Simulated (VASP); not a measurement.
Level of theory: r2SCAN meta-GGA, VASP's PBE PAW potentials (set 64) (plane waves; VASP).

Gaps are without spin-orbit coupling.

```
Property                                               Value
---------------------------------------------  -------------
volume per atom                                11.52 Å³/atom
band gap (over mesh and band path)                   1.62 eV
smallest direct gap (over mesh and band path)        1.70 eV
```

Which relaxed crystal gives these values?
A. HgBr, I4/mmm (139)
B. BAs, P6_3mc (186)
C. BN, P6_3mc (186)
D. CoF2, P4_2/mnm (136)

D, CoF2, P4_2/mnm (136). It was run ferromagnetic; the real ground state is antiferromagnetic, and its gap can differ.
